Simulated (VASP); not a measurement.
GaN (zinc blende): the LDA highest Γ mode (no LO-TO splitting) against the volume, with the cell scaled uniformly; LDA's own equilibrium is at 11.120 Å³/atom. VASP (PAW), 520 eV cut-off, 12×12×12 Γ-centred mesh, Gaussian smearing of 0.010 eV, potentials Ga_d N.  Fit ln ω as a straight line in ln V.

| V (Å³/atom) | ln(ω/cm⁻¹) |
|---|---|
| 9.785 | 6.5002 |
| 10.119 | 6.4524 |
| 10.452 | 6.4060 |
| 10.786 | 6.3604 |
| 11.12 | 6.3152 |
| 11.453 | 6.2705 |

### Question
Fit the rows as the text says and predict the value at 11.787.

### Answer
The slope is -1.46, a mode Grüneisen parameter of 1.46. The line misses the rows by up to 0.0013 and gives 6.2300 at 11.787. The run gave 6.2261, -0.0039 from the line.

Left out are failed runs and those whose mesh is unfit for this quantity.

The compound is GaN in the zinc blende structure, a metastable form; wurtzite is the usual one.
